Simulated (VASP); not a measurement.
OSZICAR of a VASP run on TiO2 (anatase):

### OSZICAR
```
       N       E                     dE             d eps       ncg     rms          rms(c)
DAV:   1     0.692104329594E+03    0.69210E+03   -0.25055E+04  3304   0.194E+03
DAV:   2     0.516451924552E+02   -0.64046E+03   -0.62152E+03  3912   0.565E+02
DAV:   3    -0.574316273633E+02   -0.10908E+03   -0.10723E+03  4884   0.212E+02
DAV:   4    -0.622879849713E+02   -0.48564E+01   -0.48524E+01  4688   0.473E+01
DAV:   5    -0.625227946237E+02   -0.23481E+00   -0.23476E+00  4632   0.778E+00    0.307E+01
DAV:   6    -0.430147010831E+02    0.19508E+02   -0.16511E+02  4340   0.104E+02    0.157E+01
DAV:   7    -0.417875959703E+02    0.12271E+01   -0.38498E+01  4352   0.454E+01    0.776E+00
DAV:   8    -0.412549739711E+02    0.53262E+00   -0.18052E+00  4468   0.110E+01    0.465E+00
DAV:   9    -0.412069799146E+02    0.47994E-01   -0.29859E+00  4496   0.118E+01    0.317E+00
DAV:  10    -0.411360389925E+02    0.70941E-01   -0.15053E+00  4576   0.894E+00    0.114E+00
DAV:  11    -0.411161111243E+02    0.19928E-01   -0.19129E-01  4192   0.270E+00    0.252E-01
DAV:  12    -0.411159913275E+02    0.11980E-03   -0.13672E-02  4220   0.954E-01    0.114E-01
DAV:  13    -0.411158703939E+02    0.12093E-03   -0.61159E-04  4580   0.227E-01    0.658E-02
DAV:  14    -0.411157931974E+02    0.77196E-04   -0.37017E-04  4656   0.157E-01    0.919E-03
DAV:  15    -0.411157944614E+02   -0.12639E-05   -0.17622E-05  4352   0.320E-02    0.101E-02
DAV:  16    -0.411157921763E+02    0.22850E-05   -0.10468E-05  4676   0.224E-02    0.222E-03
DAV:  17    -0.411157922165E+02   -0.40131E-07   -0.45814E-07  3360   0.554E-03
   1 F= -.41115792E+02 E0= -.41115792E+02  d E =-.411158E+02
       N       E                     dE             d eps       ncg     rms          rms(c)
DAV:   1    -0.411220288255E+02   -0.62366E-02   -0.45257E+00  3320   0.134E+01    0.296E-01
DAV:   2    -0.411280268862E+02   -0.59981E-02   -0.78400E-02  3776   0.194E+00    0.233E-01
DAV:   3    -0.411271548190E+02    0.87207E-03   -0.24195E-03  4628   0.343E-01    0.135E-01
DAV:   4    -0.411267604158E+02    0.39440E-03   -0.16696E-03  3780   0.343E-01    0.337E-02
DAV:   5    -0.411267720371E+02   -0.11621E-04   -0.37663E-04  3716   0.157E-01    0.189E-02
DAV:   6    -0.411267703811E+02    0.16560E-05   -0.34861E-05  5000   0.412E-02    0.113E-02
DAV:   7    -0.411267697605E+02    0.62063E-06   -0.21066E-05  4480   0.304E-02    0.557E-03
DAV:   8    -0.411267691920E+02    0.56844E-06   -0.21678E-06  3332   0.108E-02    0.213E-03
DAV:   9    -0.411267691816E+02    0.10406E-07   -0.73758E-07  3956   0.509E-03
   2 F= -.41126769E+02 E0= -.41126769E+02  d E =-.109770E-01
       N       E                     dE             d eps       ncg     rms          rms(c)
DAV:   1    -0.411268905562E+02   -0.12136E-03   -0.16206E+00  3304   0.802E+00    0.181E-01
DAV:   2    -0.411290213843E+02   -0.21308E-02   -0.27975E-02  3768   0.116E+00    0.140E-01
DAV:   3    -0.411287059949E+02    0.31539E-03   -0.86537E-04  4632   0.209E-01    0.823E-02
DAV:   4    -0.411285628178E+02    0.14318E-03   -0.57732E-04  3760   0.201E-01    0.127E-02
DAV:   5    -0.411285701814E+02   -0.73636E-05   -0.12231E-04  3640   0.926E-02    0.834E-03
DAV:   6    -0.411285701701E+02    0.11336E-07   -0.51775E-06  4468   0.164E-02    0.483E-03
DAV:   7    -0.411285700595E+02    0.11057E-06   -0.83874E-07  4228   0.740E-03    0.278E-03
DAV:   8    -0.411285700873E+02   -0.27786E-07   -0.29016E-07  2872   0.465E-03
   3 F= -.41128570E+02 E0= -.41128570E+02  d E =-.127779E-01
       N       E                     dE             d eps       ncg     rms          rms(c)
DAV:   1    -0.411408285193E+02   -0.12258E-01   -0.16031E+00  3304   0.115E+01    0.759E-01
DAV:   2    -0.411374165760E+02    0.34119E-02   -0.68200E-02  3600   0.218E+00    0.440E-01
DAV:   3    -0.411334909302E+02    0.39256E-02   -0.94843E-03  4112   0.895E-01    0.760E-02
DAV:   4    -0.411335054733E+02   -0.14543E-04   -0.18451E-03  4468   0.368E-01    0.456E-02
DAV:   5    -0.411334805013E+02    0.24972E-04   -0.14973E-04  4508   0.962E-02    0.157E-02
DAV:   6    -0.411334784629E+02    0.20384E-05   -0.12666E-05  3808   0.356E-02    0.331E-03
DAV:   7    -0.411334786507E+02   -0.18779E-06   -0.19633E-06  4448   0.105E-02    0.197E-03
DAV:   8    -0.411334785758E+02    0.74829E-07   -0.11686E-07  2220   0.342E-03
   4 F= -.41133479E+02 E0= -.41133479E+02  d E =-.490849E-02
       N       E                     dE             d eps       ncg     rms          rms(c)
DAV:   1    -0.411682857077E+02   -0.34807E-01   -0.68910E+00  3304   0.239E+01    0.157E+00
DAV:   2    -0.411539932502E+02    0.14292E-01   -0.29424E-01  3620   0.437E+00    0.912E-01
DAV:   3    -0.411378274243E+02    0.16166E-01   -0.45230E-02  4204   0.190E+00    0.248E-01
DAV:   4    -0.411371328184E+02    0.69461E-03   -0.95609E-03  4564   0.795E-01    0.685E-02
DAV:   5    -0.411370961602E+02    0.36658E-04   -0.29640E-04  4348   0.147E-01    0.329E-02
DAV:   6    -0.411370877150E+02    0.84453E-05   -0.52029E-05  4376   0.676E-02    0.672E-03
DAV:   7    -0.411370888263E+02   -0.11113E-05   -0.59631E-06  4108   0.207E-02    0.322E-03
DAV:   8    -0.411370889460E+02   -0.11975E-06   -0.38081E-07  3240   0.548E-03    0.742E-04
DAV:   9    -0.411370889580E+02   -0.12040E-07   -0.55057E-08  2152   0.224E-03
   5 F= -.41137089E+02 E0= -.41137089E+02  d E =-.851887E-02
```

Problem. Which electronic solver shows in the log?

Solution. It is blocked Davidson (ALGO = Normal, or the opening steps of other solvers). The INCAR had ALGO = Normal.

Problem. Can the final energy be trusted as converged?

Solution. The calculation finished and met its thresholds. It stopped with EDIFF = 1E-7, NELM = 100, NSW = 30 and EDIFFG = -0.01 after 5 ionic steps (vdW-DF2, plane waves, VASP's PBE PAW potentials (set 64)).

The compound is TiO2 in the anatase structure, one of several forms; rutile is the usual stable one. This cell is one point of a volume scan, at 1.06 of the reference volume. Symmetry was kept, so distortions that lower it aren't found.
